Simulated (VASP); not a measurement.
Here is the system:

```
Pd
1.0
    2.75594     0.00000     0.00000
   -1.37797     2.38672     0.00000
    0.00000     0.00000     4.47453
Pd
2
Direct
  0.33333   0.66667   0.25000
  0.66667   0.33333   0.75000
```

These are r2SCAN meta-GGA, VASP's PBE PAW potentials (set 64) (plane waves; VASP) values and carry that method's errors. Settings: 400 eV cut-off, 14×14×8 Γ-centred mesh, first-order Methfessel-Paxton smearing of 0.10 eV, potentials Pd.

Energy and stress use the plane-wave basis of the starting cell.

Question: The ions, cell shape and volume are relaxed. Which structure does the run end with?

Answer: 
```
Pd
1.0
    2.74389     0.00000     0.00000
   -1.37195     2.37628     0.00000
    0.00000     0.00000     4.60506
Pd
2
Direct
  0.33333   0.66667   0.25000
  0.66667   0.33333   0.75000
```
Space group P6_3/mmc (194), at a tolerance of 0.03 Å.

Question: How do energy and volume change from the first to the last step?

Answer: The energy (σ→0) changes by -8.5 meV/atom and the volume by +2.0 %, in 5 ionic steps.

The structure was generated: Pd was put into the hcp type (P6_3/mmc), which need not be its known phase. This run relaxes it. Symmetry was kept, so distortions that lower it aren't found.
